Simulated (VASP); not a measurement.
Given:

Space group Fm-3m (No. 225); a = b = c = 7.150 Å, α = β = γ = 90.00°

```json
[
 {"atom": "K", "site": "4a", "symmetry": "m-3m", "x": "0.0000", "y": "0.0000", "z": "0.0000"},
 {"atom": "I", "site": "4b", "symmetry": "m-3m", "x": "0.5000", "y": "0.5000", "z": "0.5000"}
]
```
(The calculation used a cell of 2 atoms; values per cell refer to that cell.)

Calculation: HSE06 screened hybrid, VASP's PBE PAW potentials (set 64) (plane waves; VASP). Numerical set-up: 520 eV cut-off, 6×6×6 Γ-centred mesh, Gaussian smearing of 0.050 eV, potentials K_sv I.

Problem. Give the energy at these volumes per atom, relative to the lowest: 42.24, 43.63, 45.02, 46.41, 47.81 Å³.

Solution. 9.7, 3.1, 0.0, 0.1, 2.9 meV/atom. A third-order Birch-Murnaghan fit gives B0 = 11.1 GPa.

The compound is KI in the rock salt structure. It was relaxed first. The cell's shape comes from a PBE relaxation.
